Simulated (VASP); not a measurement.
# AlBP2 (R3m) in VASP: G0W0 quasiparticle levels with PBE

Aim: the G0W0 quasiparticle levels of AlBP2 with PBE.

Program: VASP 6.6.1. These are calculated values, not measurements. Logs are shortened: lines on timing, memory, paths and dates and some standing lists are left out, and cuts for length are marked.

**1. The cell of the first run**

It takes space group R3m (No. 160, trigonal). Conventional cell: a = 3.529 Å, b = 3.529 Å, c = 17.851 Å, α = 90.00°, β = 90.00°, γ = 120.00°. B (site symmetry 3m) has 4 P at 1.97 to 2.13 Å within 2.6 Å. Within 3.0 Å of Al (site symmetry 3m) lie 4 P at 2.26 to 2.37 Å. P (site symmetry 3m) has 3 B at 2.13 Å and 1 Al at 2.37 Å within 2.8 Å. P (site symmetry 3m) has 1 B at 1.97 Å and 3 Al at 2.26 Å within 2.6 Å.

**2. G0W0 quasiparticle levels, PBE**

The input, POSCAR:

```
AlBP2
1.0
    1.7646833274      1.0188403940      5.9504098069
   -1.7646833274      1.0188403940      5.9504098069
    0.0000000000     -2.0376807883      5.9504098069
B Al P
1 1 2
Direct
    0.9979405364     -0.0020594636     -0.0020594636
    0.4987257359      0.4987257359      0.4987257359
    0.3659441996      0.3659441996      0.3659441996
    0.8873895281      0.8873895281      0.8873895281
```

The input, INCAR.step1:

```
SYSTEM = AlBP2
  PREC = Accurate
  ENCUT = 500
  EDIFF = 1E-8
  ISMEAR = 0
  SIGMA = 0.01
  LREAL = .FALSE.
  LASPH = .TRUE.
  NELM = 80
  ALGO = Normal
  LWAVE = .TRUE.
  LCHARG = .FALSE.
  GGA = PE
```

The input, INCAR.step2:

```
SYSTEM = AlBP2
  PREC = Accurate
  ENCUT = 500
  EDIFF = 1E-8
  ISMEAR = 0
  SIGMA = 0.01
  LREAL = .FALSE.
  LASPH = .TRUE.
  NELM = 1
  ALGO = Exact
  LWAVE = .TRUE.
  LCHARG = .FALSE.
  GGA = PE
  NBANDS = 112
  LOPTICS = .TRUE.
  ISTART = 1
```

The input, INCAR.step3:

```
SYSTEM = AlBP2
  PREC = Accurate
  ENCUT = 500
  EDIFF = 1E-8
  ISMEAR = 0
  SIGMA = 0.01
  LREAL = .FALSE.
  LASPH = .TRUE.
  ALGO = EVGW0
  LWAVE = .FALSE.
  LCHARG = .FALSE.
  GGA = PE
  NELMGW = 1
  NBANDS = 112
  ENCUTGW = 80.0
  NOMEGA = 48
  PRECFOCK = Fast
  ISTART = 1
  NBANDSGW = 16
```

The input, KPOINTS:

```
regular mesh
0
G
  4 4 4
  0 0 0
```

Potentials or basis: VASP PAW PBE potentials, release 64 (B_GW, Al_GW, P_GW).

Started as:

```bash
$ cat potpaw_PBE.64/B_GW/POTCAR potpaw_PBE.64/Al_GW/POTCAR potpaw_PBE.64/P_GW/POTCAR > POTCAR
$ cp INCAR.step1 INCAR
$ mpirun -np 1 vasp_std > vasp.out
$ cp INCAR.step2 INCAR
$ mpirun -np 1 vasp_std > vasp.out
$ cp INCAR.step3 INCAR
$ mpirun -np 1 vasp_std > vasp.out
```

OUTCAR:

```text
SYSTEM = AlBP2
   PREC = Accurate
   ENCUT = 500
   EDIFF = 1E-8
   ISMEAR = 0
   LREAL = .FALSE.
   LASPH = .TRUE.
   GGA = PE
   NELMGW = 1
   ENCUTGW = 80.0
   PRECFOCK = Fast
   ISTART = 1

 ion  position               nearest neighbor table
   1  0.998  0.998  0.998-   4 1.97   3 2.13   3 2.13   3 2.13
   2  0.499  0.499  0.499-   4 2.26   4 2.26   4 2.26   3 2.37
   3  0.366  0.366  0.366-   1 2.13   1 2.13   1 2.13   2 2.37
   4  0.887  0.887  0.887-   1 1.97   2 2.26   2 2.26   2 2.26

  LATTYP: Found a trigonal (rhomboedric) cell.
 ALAT       =     6.2896359087
 COS(alpha) =     0.8425609180

  Lattice vectors:

 A1 = (   1.7646833274,   1.0188403940,   5.9504098069)
 A2 = (  -1.7646833274,   1.0188403940,   5.9504098069)
 A3 = (   0.0000000000,  -2.0376807883,   5.9504098069)

Analysis of symmetry for initial positions (statically):
=====================================================================
 Subroutine PRICEL returns:
 Original cell was already a primitive cell.

 Routine SETGRP: Setting up the symmetry group for a
 trigonal (rhombohedral) supercell.

 Subroutine GETGRP returns: Found  6 space group operations
 (whereof  6 operations were pure point group operations)
 out of a pool of 12 trial point group operations.

The static configuration has the point symmetry C_3v.

Analysis of symmetry for dynamics (positions and initial velocities):
=====================================================================
 Subroutine PRICEL returns:
 Original cell was already a primitive cell.

 Routine SETGRP: Setting up the symmetry group for a
 trigonal (rhombohedral) supercell.

 Subroutine GETGRP returns: Found  6 space group operations
 (whereof  6 operations were pure point group operations)
 out of a pool of 12 trial point group operations.

The dynamic configuration has the point symmetry C_3v.

 Subroutine INISYM returns: Found  6 space group operations
 (whereof  6 operations are pure point group operations),
 and found     1 'primitive' translations

----------------------------------------------------------------------------------------

                                     Primitive cell

  volume of cell :      64.1905

  direct lattice vectors                    reciprocal lattice vectors
     1.764683327  1.018840394  5.950409807     0.283336955  0.163584667  0.056018551
    -1.764683327  1.018840394  5.950409807    -0.283336955  0.163584667  0.056018551
     0.000000000 -2.037680788  5.950409807     0.000000000 -0.327169334  0.056018551

  length of vectors
     6.289635909  6.289635909  6.289635909     0.331930492  0.331930492  0.331930492

  position of ions in fractional coordinates (direct lattice)
     0.997940536  0.997940536  0.997940536
     0.498725736  0.498725736  0.498725736
     0.365944200  0.365944200  0.365944200
     0.887389528  0.887389528  0.887389528

  ion indices of the primitive-cell ions
   primitive index   ion index
                 1           1
                 2           2
                 3           3
                 4           4

----------------------------------------------------------------------------------------

 KPOINTS: regular mesh

Automatic generation of k-mesh.
 Grid dimensions read from file:
 generate k-points for:    4    4    4

 Generating k-lattice:

  Cartesian coordinates                     Fractional coordinates (reciprocal lattice)
     0.070834239  0.040896167  0.014004638     0.250000000  0.000000000 -0.000000000
    -0.070834239  0.040896167  0.014004638     0.000000000  0.250000000 -0.000000000
     0.000000000 -0.081792334  0.014004638     0.000000000  0.000000000  0.250000000

  Length of vectors
     0.082982623  0.082982623  0.082982623

  Shift w.r.t. Gamma in fractional coordinates (k-lattice)
     0.000000000  0.000000000  0.000000000

 Subroutine IBZKPT returns following result:
 ===========================================

 Found     13 irreducible k-points:

 Following reciprocal coordinates:
            Coordinates               Weight
  0.000000  0.000000  0.000000      1.000000
  0.250000 -0.000000 -0.000000      6.000000
  0.500000 -0.000000 -0.000000      3.000000
  0.250000  0.250000 -0.000000      6.000000
  0.500000  0.250000 -0.000000     12.000000
 -0.250000  0.250000  0.000000      6.000000
  0.500000  0.500000 -0.000000      3.000000
  0.250000  0.250000  0.250000      2.000000
  0.500000  0.250000  0.250000      6.000000
 -0.250000  0.250000  0.250000      6.000000
  0.500000  0.500000  0.250000      6.000000
 -0.250000  0.500000  0.250000      6.000000
  0.500000  0.500000  0.500000      1.000000
   k-points           NKPTS =     13   k-points in BZ     NKDIM =     64   number of bands    NBANDS=    112
   number of dos      NEDOS =    301   number of ions     NIONS =      4
   total plane-waves  NPLWV = 110592
   dimension x,y,z NGX =    48 NGY =   48 NGZ =   48
   dimension x,y,z NGXF=    96 NGYF=   96 NGZF=   96
   ions per type =               1   1   2
   NGX,Y,Z   is equivalent  to a cutoff of  12.69, 12.69, 12.69 a.u.
   NGXF,Y,Z  is equivalent  to a cutoff of  25.37, 25.37, 25.37 a.u.
 SYSTEM =  AlBP2
   PREC   = accura    normal or accurate (medium, high low for compatibility)
   ISTART =      1    job   : 0-new  1-cont  2-samecut
   ICHARG =      0    charge: 1-file 2-atom 10-const
   ISPIN  =      1    spin polarized calculation?
   LNONCOLLINEAR =      F non collinear calculations
   LSORBIT =      F    spin-orbit coupling
   LASPH  =      T    aspherical Exc in radial PAW
   ENCUT  =  500.0 eV  36.75 Ry    6.06 a.u.  11.47 11.47 11.47*2*pi/ulx,y,z
   NELM   =     60;   NELMIN=  2; NELMDL=  0     # of ELM steps
   EDIFF  = 0.1E-07   stopping-criterion for ELM
   LREAL  =      F    real-space projection
   EDIFFG = 0.1E-06   stopping-criterion for IOM
   NSW    =      0    number of steps for IOM
   IBRION =     -1    ionic relax: 0-MD 1-quasi-New 2-CG
   NFREE  =      0    steps in history (QN), initial steepest desc. (CG)
   ISIF   =      0    stress and relaxation
   ISYM   =      3    0-nonsym 1-usesym 2-fastsym
   POTIM  = 0.5000    time-step for ionic-motion
   TEBEG  =    0.0;   TEEND  =   0.0 temperature during run
   PSTRESS=    0.0 pullay stress
   NELECT =      16.0000    total number of electrons
   NUPDOWN=      -1.0000    fix difference up-down
   EMIN   =  10.00;   EMAX   =-10.00  energy-range for DOS
   EFERMI =   0.00;   METHOD = LEGACY
   ISMEAR =     0;   SIGMA  =   0.01  broadening in eV -4-tet -1-fermi 0-gaus
   EFERMI_NEDOS =   21; number of points for ismear=-14 and -15
   IALGO  =     38    algorithm
   IMIX   =      4    mixing-type and parameters
     AMIX     =   0.40;   BMIX     =  1.00
     AMIX_MAG =   1.60;   BMIX_MAG =  1.00
  volume/ion in A,a.u.               =      16.05       108.29
  Fermi-wavevector in a.u.,A,eV,Ry     =   1.030286  1.946958 14.442438  1.061489
  Thomas-Fermi vector in A             =   2.164376
   LORBIT       =      0    0 simple, 1 ext, 2 COOP (PROOUT), +10 PAW based schemes
   GGA     = PE    functional components
   LHFCALC =     T    Hartree Fock is set to
   PRECFOCK=fast      Normal, Fast or Accurate (Low or Medium for compatibility)
   ENCUT4O =  -1.0   cutoff for four orbital integrals eV
   NKREDX  =     1    reduce k-point grid by
   NKREDY  =     1    reduce k-point grid by
   NKREDZ  =     1    reduce k-point grid by
   AEXX    =    1.0000 exact exchange contribution
   HFSCREEN=    0.0000 screening length (either q_TF or 0.3 A-1)
   HFSCREENC=   0.0000 screening length for correlation (either q_TF or 0.3 A-1)
   ENCUTFOCK=  -1.0 apply spherical cutoff to Coloumb kernel
   IVDW    =     0    specifies the selected vdW correction
   LEPSILON=     F    determine dielectric tensor
   LRPA    =     F    only Hartree local field effects (RPA)
   LRPAFORCE           =     F    calculate RPA forces
   ENCUTGW             =  80.0    cutoff for response function in eV
   ENCUTGWSOFT         =  64.0    soft cutoff for Coulomb kernel in GW response function in eV
   ENCUTLF             =  -1.0    cutoff for local field effects
   NELMGW              =     1    number of iterations in solving QP/BSE equation
   NELMHF              =     1    number of iterations in the inner HF iteration
   NKREDLFX            =     1    NKREDLFY  =   1   NKREDLFZ  =   1
 non-spin polarized calculation
 Gauss-broadening in eV      SIGMA  =   0.01
  energy-cutoff  :      500.00
  volume of cell :       64.19
 maximum number of plane-waves:      1647
 NGX is ok and might be reduce to    48
  NGX = 24; NGY = 24; NGZ = 24
   NGX = 23   NGY = 23   NGZ = 23
 maximum number of plane-waves:       116
 NGX is ok and might be reduce to    24

 QP shifts <psi_nk| G(iteration)W_0 |psi_nk>: iteration 1
 for sc-GW calculations column KS-energies equals QP-energies in previous step
 and V_xc(KS)=  KS-energies - (<T + V_ion + V_H > + <T+V_H+V_ion>^1  + <V_x>^1)

 k-point   1 :       0.0000    0.0000    0.0000
  band No.  KS-energies  QP-energies   sigma(KS)   V_xc(KS)     V^pw_x(r,r')   Z            occupation Imag(sigma)

      1      -8.0955      -8.5420     -12.2069     -11.5411     -19.3278       0.6706       2.0000       1.3092
      2      -5.5835      -5.9508     -12.5253     -11.9976     -18.7906       0.6961       2.0000       1.0189
      3      -2.0636      -2.6055     -11.5485     -10.7845     -15.8061       0.7092       2.0000       0.4156
      4       3.6660       3.3596     -12.7449     -12.3389     -14.6803       0.7547       2.0000       0.0961
      5       3.6660       3.3596     -12.7449     -12.3389     -14.6803       0.7547       2.0000       0.0961
      6       4.8928       4.6336     -12.7075     -12.3701     -14.0716       0.7683       2.0000       0.0814
[... 8 lines left out ...]
     15      10.6783      11.1246      -9.4494     -10.0310      -4.9587       0.7674       0.0000      -0.1092
     16      14.8912      15.0694      -8.9161      -9.1532      -3.0408       0.7517       0.0000      -0.3547

 k-point   2 :       0.2500   -0.0000   -0.0000
  band No.  KS-energies  QP-energies   sigma(KS)   V_xc(KS)     V^pw_x(r,r')   Z            occupation Imag(sigma)

      1      -7.3097      -7.7389     -12.3002     -11.6692     -19.1348       0.6801       2.0000       1.1868
      2      -5.0594      -5.4081     -12.6299     -12.1303     -18.6939       0.6980       2.0000       0.9214
      3      -1.4337      -1.9463     -11.9596     -11.2377     -16.0194       0.7101       2.0000       0.3529
      4       0.7371       0.2766     -11.9539     -11.3234     -14.7419       0.7304       2.0000       0.1648
      5       2.5145       2.0638     -12.1259     -11.5196     -14.5711       0.7432       2.0000       0.1473
      6       2.7703       2.4171     -12.5375     -12.0663     -14.6851       0.7496       2.0000       0.1064
[... 8 lines left out ...]
     15      12.7381      13.2352      -9.7896     -10.4513      -4.6014       0.7512       0.0000      -0.2045
     16      13.3322      13.8197     -10.0043     -10.6531      -4.6333       0.7514       0.0000      -0.2410
[... 188 lines left out ...]
      5       1.1527       0.6940     -11.9986     -11.3744     -14.6797       0.7347       2.0000       0.1612
      6       1.8905       1.4668     -12.1583     -11.5869     -14.6258       0.7416       2.0000       0.1394
[... 8 lines left out ...]
     15      12.7554      13.3069     -10.2029     -10.9400      -4.9227       0.7481       0.0000      -0.2136
     16      13.5306      14.0731     -10.0398     -10.7626      -4.7332       0.7505       0.0000      -0.2254

 k-point  13 :       0.5000    0.5000    0.5000
  band No.  KS-energies  QP-energies   sigma(KS)   V_xc(KS)     V^pw_x(r,r')   Z            occupation Imag(sigma)

      1      -7.7014      -8.1388     -12.3868     -11.7361     -19.3442       0.6722       2.0000       1.1932
      2      -6.5743      -6.9971     -12.0489     -11.4402     -18.6574       0.6944       2.0000       1.2234
      3       0.3023      -0.1313     -12.4996     -11.9018     -15.7634       0.7253       2.0000       0.2160
      4       1.6488       1.1902     -11.5436     -10.9209     -14.0590       0.7364       2.0000       0.1545
      5       3.7197       3.4265     -12.7454     -12.3580     -14.6194       0.7568       2.0000       0.0943
      6       3.7197       3.4265     -12.7454     -12.3580     -14.6194       0.7568       2.0000       0.0943
[... 8 lines left out ...]
     15      11.8980      12.4259     -10.3698     -11.0737      -5.2983       0.7499       0.0000      -0.1801
     16      14.3315      14.7997      -9.3307      -9.9470      -3.9144       0.7596       0.0000      -0.3036
```

Wall time 7.9 min (1 thread of AMD EPYC 9R45 (Zen 5), shared host); peak memory 0.99 GiB.

Results:

* Quasiparticle gap: 1.23 eV
* Least direct quasiparticle gap: 2.28 eV
* Band gap of the starting levels on the mesh: 0.74 eV
* Least direct gap of the starting levels on the mesh: 1.50 eV

Caveat: the k points lie up to 0.52 Å⁻¹ apart; bands, screening cutoff and mesh are small and nothing is extrapolated, so the quasiparticle values aren't converged.
